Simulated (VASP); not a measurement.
Level of theory: PBE GGA with D3 dispersion (Becke-Johnson damping), VASP's PBE PAW potentials (set 64) (plane waves; VASP).

VASP input:

**KPOINTS_OPT**
```
k-points along high-symmetry lines
15
Line-mode
Reciprocal
  0.000000   0.000000   0.000000 ! GAMMA
  0.500000   0.000000   0.000000 ! M

  0.500000   0.000000   0.000000 ! M
  0.333333   0.333333   0.000000 ! K

  0.333333   0.333333   0.000000 ! K
  0.000000   0.000000   0.000000 ! GAMMA
```

**INCAR**
```
SYSTEM = MoSe2 monolayer
PREC = Accurate
ENCUT = 400
EDIFF = 1E-6
NELM = 100
ALGO = Normal
LREAL = .FALSE.
LASPH = .TRUE.
ISMEAR = 0
SIGMA = 0.05
GGA = PE
IVDW = 12
LMAXMIX = 4
LWAVE = .FALSE.
LCHARG = .FALSE.
LDIPOL = .TRUE.
IDIPOL = 3
DIPOL = 0.5 0.5 0.5
LVHAR = .TRUE.
LORBIT = 11
ISIF = 2
ISYM = 0
EFIELD = 0.1
```

POSCAR:
```
MoSe2 monolayer
1
    3.2852342800     0.0000000000     0.0000000000
   -1.6426171400     2.8450967635     0.0000000000
    0.0000000000     0.0000000000    19.3920800014
Mo Se
1 2
Direct
  0.6666670000   0.3333330000   0.5000000000
  0.3333330000   0.6666670000   0.5864628476
  0.3333330000   0.6666670000   0.4135371524
```

### KPOINTS
```
Automatic mesh
0
gamma
 12 12 1
```

POTCAR, in this order: Mo_sv Se (PBE.64 set). Program: vasp_std.

Output of the run:

**OSZICAR**
```
       N       E                     dE             d eps       ncg     rms          rms(c)
DAV:   1     0.127001863401E+03    0.12700E+03   -0.12470E+04  3644   0.993E+02
DAV:   2    -0.124281752186E+02   -0.13943E+03   -0.13780E+03  3393   0.226E+02
DAV:   3    -0.209020748853E+02   -0.84739E+01   -0.84476E+01  3523   0.515E+01
DAV:   4    -0.209994630551E+02   -0.97388E-01   -0.97018E-01  3247   0.576E+00
DAV:   5    -0.210012448819E+02   -0.17818E-02   -0.17790E-02  3386   0.726E-01    0.177E+01
DAV:   6    -0.203758720215E+02    0.62537E+00   -0.90665E+00  2777   0.190E+01    0.527E+00
DAV:   7    -0.202118881333E+02    0.16398E+00   -0.60889E+00  2741   0.138E+01    0.497E+00
DAV:   8    -0.199821776693E+02    0.22971E+00   -0.11827E+00  2711   0.669E+00    0.997E-01
DAV:   9    -0.199802480231E+02    0.19296E-02   -0.57796E-02  3086   0.150E+00    0.627E-01
DAV:  10    -0.199776017632E+02    0.26463E-02   -0.11790E-02  2994   0.766E-01    0.173E-01
DAV:  11    -0.199772076686E+02    0.39409E-03   -0.11671E-03  3278   0.219E-01    0.512E-02
DAV:  12    -0.199770163209E+02    0.19135E-03   -0.45358E-04  3191   0.132E-01    0.342E-02
DAV:  13    -0.199770059882E+02    0.10333E-04   -0.22307E-04  3210   0.592E-02    0.200E-02
DAV:  14    -0.199771730370E+02   -0.16705E-03   -0.79392E-05  3178   0.384E-02    0.141E-02
DAV:  15    -0.199773177024E+02   -0.14467E-03   -0.20405E-05  3121   0.230E-02    0.109E-02
DAV:  16    -0.199773616985E+02   -0.43996E-04   -0.56341E-06  2772   0.139E-02    0.288E-03
DAV:  17    -0.199773872327E+02   -0.25534E-04   -0.23798E-06  2562   0.579E-03    0.258E-03
DAV:  18    -0.199774025597E+02   -0.15327E-04   -0.27202E-06  2483   0.461E-03    0.144E-03
DAV:  19    -0.199774148645E+02   -0.12305E-04   -0.38514E-07  1945   0.198E-03    0.115E-03
DAV:  20    -0.199774318923E+02   -0.17028E-04   -0.14078E-06  2457   0.376E-03    0.112E-03
DAV:  21    -0.199774357349E+02   -0.38426E-05   -0.17790E-07  2088   0.145E-03    0.512E-04
DAV:  22    -0.199774372553E+02   -0.15204E-05   -0.77688E-08  1866   0.886E-04    0.823E-05
DAV:  23    -0.199774377050E+02   -0.44971E-06   -0.16338E-08  1381   0.400E-04
   1 F= -.21018722E+02 E0= -.21018722E+02  d E =-.812707E-22
       N       E                     dE             ncg
```

File OUTCAR:
```
------------------------ aborting loop because EDIFF is reached ----------------------------------------
 Edisp (eV)   -1.04128
  FORCE on cell =-STRESS in cart. coord.  units (eV):
  Direction    XX          YY          ZZ          XY          YZ          ZX
  --------------------------------------------------------------------------------------
  Total      -0.15077    -0.15075    -0.15240     0.00002     0.00000     0.00000
  in kB      -1.33274    -1.33257    -1.34710     0.00022     0.00000     0.00000
  external pressure =       -1.34 kB  Pullay stress =        0.00 kB
  volume of cell :      181.25
      direct lattice vectors                 reciprocal lattice vectors
     3.285234280  0.000000000  0.000000000     0.304392294  0.175740947  0.000000000
    -1.642617140  2.845096763  0.000000000     0.000000000  0.351481894  0.000000000
     0.000000000  0.000000000 19.392080001     0.000000000  0.000000000  0.051567444
 POSITION                                       TOTAL-FORCE (eV/Angst)
 -----------------------------------------------------------------------------------
      1.64262      0.94836      9.69604        -0.000057      0.000032      0.010055
     -0.00000      1.89673     11.37273         0.000029     -0.000016     -0.010959
     -0.00000      1.89673      8.01935         0.000029     -0.000016      0.000904
 -----------------------------------------------------------------------------------
    total drift:                               -0.000000     -0.000000     -0.000006
  FREE ENERGIE OF THE ION-ELECTRON SYSTEM (eV)
  ---------------------------------------------------
  free  energy   TOTEN  =       -21.0187224429 eV

  energy  without entropy=      -21.0187224429  energy(sigma->0) =      -21.01872244

 total charge

# of ion       s       p       d       tot
------------------------------------------
    1        2.272   6.187   3.943  12.402
    2        1.477   2.332   0.062   3.872
    3        1.478   2.329   0.062   3.870
--------------------------------------------------
tot          5.228  10.848   4.067  20.143
```
(Selected blocks of OUTCAR.)

File OUTCAR:
```
 val. band max:       -1.4905019925   @ k =   0.3333   0.3333   0.0000

 cond. band min:       0.0589540690   @ k =   0.3333   0.3333   0.0000


 Fermi energy:        -1.1625557568

 k-point     1 :       0.0000    0.0000    0.0000
  band No.  band energies     occupation
      1     -62.3056      2.00000
      2     -36.4742      2.00000
      3     -36.2798      2.00000
      4     -36.2798      2.00000
      5     -15.7625      2.00000
      6     -14.7643      2.00000
      7      -6.9587      2.00000
      8      -3.5865      2.00000
      9      -3.5865      2.00000
     10      -3.4278      2.00000
     11      -2.5927      2.00000
     12      -2.5927      2.00000
     13      -1.8488      2.00000
     14       1.4240      0.00000
     15       1.4240      0.00000
     16       1.6518      0.00000
     17       1.6518      0.00000

 k-point     2 :       0.0833    0.0000    0.0000
  band No.  band energies     occupation
      1     -62.3040      2.00000
      2     -36.4705      2.00000
      3     -36.2980      2.00000
      4     -36.2839      2.00000
      5     -15.6660      2.00000
      6     -14.7107      2.00000
      7      -6.8394      2.00000
      8      -3.8370      2.00000
      9      -3.6981      2.00000
     10      -3.4891      2.00000
     11      -2.7518      2.00000
     12      -2.4764      2.00000
     13      -1.8708      2.00000
     14       1.1420      0.00000
     15       1.2117      0.00000
     16       1.5036      0.00000
     17       1.5688      0.00000

 k-point     3 :       0.0000    0.0833    0.0000
  band No.  band energies     occupation
      1     -62.3040      2.00000
      2     -36.4705      2.00000
      3     -36.2980      2.00000
      4     -36.2839      2.00000
      5     -15.6660      2.00000
      6     -14.7107      2.00000
      7      -6.8394      2.00000
      8      -3.8370      2.00000
      9      -3.6981      2.00000
     10      -3.4891      2.00000
     11      -2.7518      2.00000
...
```

The cell holds a wide vacuum, so values per volume refer to the whole cell. The sign of EFIELD follows VASP, where electrons move along the field's direction.

The cell is a sheet with vacuum, built from a generated structure.
